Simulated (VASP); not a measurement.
Method: PBE GGA, VASP's PBE PAW potentials (set 64) (plane waves; VASP 6.6.1).

A VASP calculation is set up with these files.

**INCAR**
```
# general
SYSTEM      = Nb
PREC        = Normal
ENCUT       = 300   # plane-wave cut-off (eV)
LREAL       = Auto
ISYM        = 0

# electronic loop
EDIFF       = 1E-5   # SCF stop (eV)
NELM        = 100
NELMIN      = 4
ALGO        = Fast

# smearing
ISMEAR      = -1
SIGMA       = 0.0689

# functional
GGA         = PE   # PBE

# ions
IBRION      = 0
NSW         = 50   # most ionic steps
ISIF        = 2   # forces and stress, cell fixed
POTIM       = 1.5   # step
TEBEG       = 800
TEEND       = 800
MDALGO      = 2
SMASS       = 1
RANDOM_SEED = 307501 0 0

# output
LWAVE       = .FALSE.
LCHARG      = .FALSE.
```

File POSCAR:
```
Nb
1.0
 -4.9500000000   4.9500000000   4.9500000000
  4.9500000000  -4.9500000000   4.9500000000
  4.9500000000   4.9500000000  -4.9500000000
Nb
27
Cartesian
  0.0000000000   0.0000000000   0.0000000000
  1.6499983500   1.6499983500  -1.6499983500
  3.3000016500   3.3000016500  -3.3000016500
  1.6499983500  -1.6499983500   1.6499983500
  3.2999967000   0.0000000000  -0.0000000000
  4.9500000000   1.6500033000  -1.6500033000
  3.3000016500  -3.3000016500   3.3000016500
  4.9500000000  -1.6500033000   1.6500033000
  6.6000033000   0.0000000000  -0.0000000000
 -1.6499983500   1.6499983500   1.6499983500
  0.0000000000   3.2999967000  -0.0000000000
  1.6500033000   4.9500000000  -1.6500033000
  0.0000000000  -0.0000000000   3.2999967000
  1.6499983500   1.6499983500   1.6499983500
  3.3000016500   3.3000016500  -0.0000049500
  1.6500033000  -1.6500033000   4.9500000000
  3.3000016500  -0.0000049500   3.3000016500
  4.9500049500   1.6499983500   1.6499983500
 -3.3000016500   3.3000016500   3.3000016500
 -1.6500033000   4.9500000000   1.6500033000
  0.0000000000   6.6000033000  -0.0000000000
 -1.6500033000   1.6500033000   4.9500000000
 -0.0000049500   3.3000016500   3.3000016500
  1.6499983500   4.9500049500   1.6499983500
  0.0000000000  -0.0000000000   6.6000033000
  1.6499983500   1.6499983500   4.9500049500
  3.3000016500   3.3000016500   3.3000016500
```

KPOINTS:
```
Automatic mesh
0
Gamma
1 1 1
0 0 0
```

POTCAR, in this order: Nb_sv (PBE.64 set). Program: vasp_gam.

Output of the run:

OSZICAR:
```
...
RMM:   9    -0.277553779166E+03   -0.38102E-04   -0.38721E-04   585   0.433E-02    0.410E-03
RMM:  10    -0.277553805984E+03   -0.26818E-04   -0.27503E-04   572   0.385E-02    0.414E-03
RMM:  11    -0.277553825910E+03   -0.19926E-04   -0.20476E-04   521   0.342E-02    0.483E-03
RMM:  12    -0.277553842201E+03   -0.16292E-04   -0.16961E-04   521   0.311E-02    0.554E-03
RMM:  13    -0.277553854616E+03   -0.12415E-04   -0.12913E-04   497   0.278E-02    0.567E-03
RMM:  14    -0.277553864213E+03   -0.95972E-05   -0.10018E-04   488   0.253E-02    0.588E-03
RMM:  15    -0.277553872898E+03   -0.86842E-05   -0.87282E-05   489   0.230E-02
     45 T=   797. E= -.27630870E+03 F= -.27755387E+03 E0= -.27728425E+03  EK= 0.26784E+01 SP= -.29E+01 SK= 0.15E+01
       N       E                     dE             d eps       ncg     rms          rms(c)
DAV:   1    -0.277593093344E+03   -0.39229E-01   -0.14365E-01   632   0.547E+00    0.813E-02
RMM:   2    -0.277600666176E+03   -0.75728E-02   -0.76622E-02   568   0.646E-01    0.416E-02
RMM:   3    -0.277602597269E+03   -0.19311E-02   -0.19339E-02   670   0.302E-01    0.389E-02
RMM:   4    -0.277602834757E+03   -0.23749E-03   -0.30498E-03   713   0.121E-01    0.347E-02
RMM:   5    -0.277603009746E+03   -0.17499E-03   -0.18071E-03   684   0.861E-02    0.270E-02
RMM:   6    -0.277603132000E+03   -0.12225E-03   -0.12339E-03   680   0.737E-02    0.187E-02
RMM:   7    -0.277603208554E+03   -0.76553E-04   -0.75016E-04   647   0.586E-02    0.166E-02
RMM:   8    -0.277603266131E+03   -0.57578E-04   -0.58128E-04   605   0.519E-02    0.122E-02
RMM:   9    -0.277603303139E+03   -0.37008E-04   -0.38730E-04   619   0.445E-02    0.701E-03
RMM:  10    -0.277603332007E+03   -0.28868E-04   -0.29790E-04   569   0.392E-02    0.379E-03
RMM:  11    -0.277603353455E+03   -0.21448E-04   -0.22386E-04   540   0.347E-02    0.255E-03
RMM:  12    -0.277603371558E+03   -0.18103E-04   -0.18952E-04   535   0.318E-02    0.284E-03
RMM:  13    -0.277603384926E+03   -0.13368E-04   -0.14027E-04   492   0.285E-02    0.318E-03
RMM:  14    -0.277603395910E+03   -0.10984E-04   -0.11540E-04   492   0.262E-02    0.451E-03
RMM:  15    -0.277603405044E+03   -0.91334E-05   -0.94319E-05   462   0.233E-02
     46 T=   861. E= -.27630782E+03 F= -.27760341E+03 E0= -.27733484E+03  EK= 0.28948E+01 SP= -.31E+01 SK= 0.15E+01
       N       E                     dE             d eps       ncg     rms          rms(c)
DAV:   1    -0.277628044161E+03   -0.24648E-01   -0.12003E-01   638   0.568E+00    0.884E-02
RMM:   2    -0.277636070111E+03   -0.80260E-02   -0.81385E-02   567   0.642E-01    0.384E-02
RMM:   3    -0.277638095021E+03   -0.20249E-02   -0.20258E-02   661   0.303E-01    0.302E-02
RMM:   4    -0.277638285927E+03   -0.19091E-03   -0.27928E-03   711   0.114E-01    0.250E-02
RMM:   5    -0.277638443319E+03   -0.15739E-03   -0.15841E-03   687   0.790E-02    0.183E-02
RMM:   6    -0.277638547169E+03   -0.10385E-03   -0.10061E-03   675   0.667E-02    0.138E-02
RMM:   7    -0.277638614060E+03   -0.66892E-04   -0.65632E-04   650   0.543E-02    0.118E-02
RMM:   8    -0.277638664578E+03   -0.50518E-04   -0.50858E-04   618   0.475E-02    0.954E-03
RMM:   9    -0.277638696948E+03   -0.32370E-04   -0.33263E-04   596   0.403E-02    0.872E-03
RMM:  10    -0.277638722592E+03   -0.25644E-04   -0.26260E-04   552   0.355E-02    0.821E-03
RMM:  11    -0.277638740339E+03   -0.17747E-04   -0.18533E-04   519   0.315E-02    0.754E-03
RMM:  12    -0.277638755723E+03   -0.15384E-04   -0.15969E-04   516   0.286E-02    0.707E-03
RMM:  13    -0.277638766628E+03   -0.10905E-04   -0.11440E-04   485   0.257E-02    0.606E-03
RMM:  14    -0.277638775455E+03   -0.88274E-05   -0.94665E-05   493   0.234E-02
     47 T=   925. E= -.27630694E+03 F= -.27763878E+03 E0= -.27737101E+03  EK= 0.31091E+01 SP= -.33E+01 SK= 0.15E+01
       N       E                     dE             d eps       ncg     rms          rms(c)
DAV:   1    -0.277646049350E+03   -0.72827E-02   -0.14179E-01   624   0.586E+00    0.973E-02
RMM:   2    -0.277654661849E+03   -0.86125E-02   -0.87080E-02   567   0.672E-01    0.409E-02
RMM:   3    -0.277656907056E+03   -0.22452E-02   -0.22361E-02   663   0.319E-01    0.324E-02
RMM:   4    -0.277657119567E+03   -0.21251E-03   -0.31547E-03   719   0.121E-01    0.270E-02
RMM:   5    -0.277657296337E+03   -0.17677E-03   -0.18009E-03   692   0.847E-02    0.173E-02
RMM:   6    -0.277657418911E+03   -0.12257E-03   -0.11772E-03   686   0.712E-02    0.114E-02
RMM:   7    -0.277657494071E+03   -0.75160E-04   -0.72173E-04   646   0.571E-02    0.799E-03
RMM:   8    -0.277657551080E+03   -0.57009E-04   -0.56751E-04   617   0.501E-02    0.586E-03
RMM:   9    -0.277657586436E+03   -0.35356E-04   -0.35819E-04   589   0.424E-02    0.533E-03
RMM:  10    -0.277657615714E+03   -0.29278E-04   -0.29821E-04   565   0.377E-02    0.566E-03
RMM:  11    -0.277657635734E+03   -0.20020E-04   -0.20585E-04   518   0.327E-02    0.602E-03
RMM:  12    -0.277657651387E+03   -0.15654E-04   -0.16255E-04   515   0.300E-02    0.649E-03
RMM:  13    -0.277657663476E+03   -0.12089E-04   -0.12487E-04   494   0.267E-02    0.703E-03
RMM:  14    -0.277657673188E+03   -0.97119E-05   -0.10175E-04   474   0.244E-02    0.740E-03
RMM:  15    -0.277657680937E+03   -0.77483E-05   -0.81758E-05   468   0.216E-02
     48 T=   987. E= -.27630611E+03 F= -.27765768E+03 E0= -.27739048E+03  EK= 0.33180E+01 SP= -.34E+01 SK= 0.14E+01
       N       E                     dE             d eps       ncg     rms          rms(c)
DAV:   1    -0.277646290738E+03    0.11382E-01   -0.13437E-01   670   0.603E+00    0.743E-02
RMM:   2    -0.277655073072E+03   -0.87823E-02   -0.88603E-02   566   0.678E-01    0.446E-02
RMM:   3    -0.277657372988E+03   -0.22999E-02   -0.22837E-02   646   0.320E-01    0.373E-02
RMM:   4    -0.277657543616E+03   -0.17063E-03   -0.29817E-03   720   0.115E-01    0.341E-02
RMM:   5    -0.277657691334E+03   -0.14772E-03   -0.15189E-03   679   0.779E-02    0.248E-02
RMM:   6    -0.277657796699E+03   -0.10537E-03   -0.10444E-03   685   0.661E-02    0.189E-02
RMM:   7    -0.277657855648E+03   -0.58948E-04   -0.57292E-04   635   0.518E-02    0.158E-02
RMM:   8    -0.277657899065E+03   -0.43417E-04   -0.44710E-04   622   0.462E-02    0.973E-03
RMM:   9    -0.277657924013E+03   -0.24948E-04   -0.26248E-04   604   0.390E-02    0.398E-03
RMM:  10    -0.277657946413E+03   -0.22400E-04   -0.23013E-04   577   0.344E-02    0.321E-03
RMM:  11    -0.277657961238E+03   -0.14825E-04   -0.15390E-04   549   0.304E-02    0.325E-03
RMM:  12    -0.277657973177E+03   -0.11938E-04   -0.12494E-04   553   0.275E-02    0.263E-03
RMM:  13    -0.277657982258E+03   -0.90811E-05   -0.95161E-05   536   0.246E-02
     49 T=  1047. E= -.27630528E+03 F= -.27765798E+03 E0= -.27739111E+03  EK= 0.35177E+01 SP= -.36E+01 SK= 0.14E+01
       N       E                     dE             d eps       ncg     rms          rms(c)
DAV:   1    -0.277625605303E+03    0.32368E-01   -0.12102E-01   630   0.616E+00    0.108E-01
RMM:   2    -0.277634696963E+03   -0.90917E-02   -0.92211E-02   569   0.685E-01    0.444E-02
RMM:   3    -0.277637107647E+03   -0.24107E-02   -0.24062E-02   661   0.329E-01    0.253E-02
RMM:   4    -0.277637318677E+03   -0.21103E-03   -0.32812E-03   721   0.125E-01    0.197E-02
RMM:   5    -0.277637503985E+03   -0.18531E-03   -0.18380E-03   679   0.860E-02    0.128E-02
RMM:   6    -0.277637635220E+03   -0.13123E-03   -0.12714E-03   683   0.735E-02    0.874E-03
RMM:   7    -0.277637710440E+03   -0.75220E-04   -0.73379E-04   658   0.583E-02    0.727E-03
RMM:   8    -0.277637763080E+03   -0.52640E-04   -0.53159E-04   623   0.511E-02    0.603E-03
RMM:   9    -0.277637798110E+03   -0.35030E-04   -0.35740E-04   607   0.435E-02    0.529E-03
RMM:  10    -0.277637826522E+03   -0.28412E-04   -0.29184E-04   569   0.385E-02    0.494E-03
RMM:  11    -0.277637845496E+03   -0.18973E-04   -0.19772E-04   534   0.337E-02    0.467E-03
RMM:  12    -0.277637861602E+03   -0.16107E-04   -0.16775E-04   534   0.310E-02    0.464E-03
RMM:  13    -0.277637873968E+03   -0.12365E-04   -0.12962E-04   502   0.276E-02    0.483E-03
RMM:  14    -0.277637883470E+03   -0.95027E-05   -0.10058E-04   492   0.251E-02    0.561E-03
RMM:  15    -0.277637891156E+03   -0.76857E-05   -0.82516E-05   496   0.229E-02
     50 T=  1102. E= -.27630445E+03 F= -.27763789E+03 E0= -.27737109E+03  EK= 0.37048E+01 SP= -.37E+01 SK= 0.14E+01
```

OUTCAR:
```
------------------------ aborting loop because EDIFF is reached ----------------------------------------
  FORCE on cell =-STRESS in cart. coord.  units (eV):
  Direction    XX          YY          ZZ          XY          YZ          ZX
  --------------------------------------------------------------------------------------
  Total        6.5239056      0.5181118      2.3684541      0.5068696      0.0290033     -1.5791699
  in kB       21.5448098      1.7110335      7.8216787      1.6739065      0.0957818     -5.2151147
  external PRESSURE =      10.3591740 kB  Pullay stress =       0.0000000 kB
  kinetic pressure (ideal gas correction) =      7.96 kB
  total pressure  =     18.32 kB
  Total+kin.    29.806      11.188      13.971      -2.365      -2.171      -6.025
  volume of cell :      485.15
      direct lattice vectors                 reciprocal lattice vectors
    -4.950000000  4.950000000  4.950000000     0.000000000  0.101010101  0.101010101
     4.950000000 -4.950000000  4.950000000     0.101010101  0.000000000  0.101010101
     4.950000000  4.950000000 -4.950000000     0.101010101  0.101010101  0.000000000
 POSITION                                       TOTAL-FORCE (eV/Angst)
 -----------------------------------------------------------------------------------
     -4.77410      4.86803      4.93585        -1.341402      0.750522     -0.087777
     -3.18254      6.52888      3.35519        -0.580895      0.409517     -0.488036
     -1.52994      8.14396      1.56762        -0.800083      0.527077      1.090608
      1.65497      8.14946      1.59716         0.066806      0.468101      0.527769
     -1.66808      4.91406      4.91491         0.191781      0.815542      0.555573
      0.03497      6.51000      3.22643        -0.588664      0.819088      0.265949
      3.24700      6.55591      3.31212         0.635750      0.424407     -0.658717
      4.80781     -1.61778      1.72679         0.822690     -0.513193     -0.855106
      1.58276      5.00035      4.82975         0.402346     -0.288363      1.302633
     -1.53590      1.77777      1.54774        -0.555859     -0.976164      0.870506
     -0.02172      3.36435      0.06953         0.221648     -1.340995     -0.564829
      6.55361      0.06451      3.32849         0.451215     -0.399817     -0.187842
      0.10952      0.00536      3.28187        -1.291558      0.227986     -0.123763
      1.61322      1.67437      1.72470         0.223554      0.031348     -0.519111
      3.28227      3.36915      0.04583         0.367384     -0.845486      0.056461
      1.71330     -1.60153      4.85212        -0.679694     -0.548768      1.096118
      3.12573     -0.01625      3.34113         1.603148      0.585827     -0.229114
      4.91060      1.73424      1.63768        -0.294137     -0.309828     -0.185409
     -3.16749      3.33945      3.23131        -0.953268     -0.554916      0.537523
     -1.54357      4.82590      1.65185        -1.438616      2.134101     -0.082043
     -0.02914      6.48793      0.05111        -0.017964      0.697676     -0.621987
     -1.67084      1.68396      4.97547         0.233241     -0.073964     -0.175672
     -0.08336      3.43507      3.31360         1.096510     -2.072772     -0.335828
      1.49777      4.91714      1.69742         1.769067      0.363769      0.002870
      0.08967      0.03621      6.61546        -0.964375     -0.268658      0.126739
      1.57220      1.67653      4.98509         0.750369     -0.382308     -0.098845
      3.21128      3.27297      3.38376         0.669092      0.323124     -1.228046
 -----------------------------------------------------------------------------------
    total drift:                               -0.001913      0.002855     -0.009375
  FREE ENERGIE OF THE ION-ELECTRON SYSTEM (eV)
  ---------------------------------------------------
  free  energy   TOTEN  =      -277.6378911559 eV

  energy  without entropy=     -277.1042987488  energy(sigma->0) =     -277.37109495
  ENERGY OF THE ELECTRON-ION-THERMOSTAT SYSTEM (eV)
  ---------------------------------------------------
% ion-electron   TOTEN  =      -277.637891  see above
  kinetic energy EKIN   =         3.704768
  kin. lattice  EKIN_LAT=         0.000000  (temperature 1102.35 K)
  nose potential ES     =        -3.722256
  nose kinetic   EPS    =         1.350928
  ---------------------------------------------------
  total energy   ETOTAL =      -276.304451 eV
```
(Selected blocks of OUTCAR.)

### CONTCAR
```
Nb
   1.00000000000000
    -4.9500000000000002    4.9500000000000002    4.9500000000000002
     4.9500000000000002   -4.9500000000000002    4.9500000000000002
     4.9500000000000002    4.9500000000000002   -4.9500000000000002
  Nb
    27
Direct
    -0.0097088822577752    0.0163392785893604    0.0094880889520131
    -0.0016083828688493    0.0174395612886885    0.3380144346697222
    -0.0190320988852742    0.0038058915937564    0.6680831800190820
    -0.0154921797010871    0.3284982612814191   -0.0096531747705252
    -0.0071746058166671    0.3279628054336955    0.3278763992009405
    -0.0165223231162560    0.3294338209113302    0.6611082753732797
    -0.0032287698359020    0.6625379445621198   -0.0098066556475328
     0.0110105551851377    0.6600605815043278    0.3222253698941190
    -0.0070603557637117    0.6477284870828582    0.6649600941567499
     0.3359103965988046    0.0011958225101514    0.0244308266414160
     0.3468561357884908    0.0048293129211185    0.3376394820906258
     0.3427271777994498   -0.0018072978938410    0.6684970479429956
     0.3320424936070588    0.3425636965966999    0.0116030883376724
     0.3433401932086197    0.3371635535379046    0.3320800429253271
     0.3449473491283135    0.3361714200259331    0.6718600901837092
     0.3283424717625503    0.6631741218869226    0.0112902194783681
     0.3358465122701690    0.6532183314489090    0.3140888900358484
     0.3405979441109945    0.6614427623819146    0.6711956932095683
     0.6637139216328807    0.0064470004494976    0.0173704449666862
     0.6543182338138973    0.0109373832006156    0.3315476367982846
     0.6605085947866384    0.0022189159996276    0.6524024145005440
     0.6726704675210902    0.3338010820676075    0.0013254993807899
     0.6816836636039122    0.3262871331989535    0.3385570180634609
     0.6681368709746083    0.3227463777068199    0.6479704925127328
     0.6718861183942497    0.6772854643536551    0.0127154055653259
     0.6728911919827054    0.6623525543939458    0.3281550782584457
     0.6723973060759521    0.6661657329660070    0.6549746172603516
```

At this cut-off the stress carries a Pulay error, which pulls relaxed volumes low. The Γ point alone is too coarse for a metal in a 27-atom cell, so energies, forces and stress are not converged with k-points. Nor do 50 steps equilibrate the cell: the temperature is still rising at the end, at 1102 K against the 800 K set, so these steps give no thermal averages.

The cell is a supercell, built from Nb (bcc). Its lattice is the typed one, not relaxed at this level.
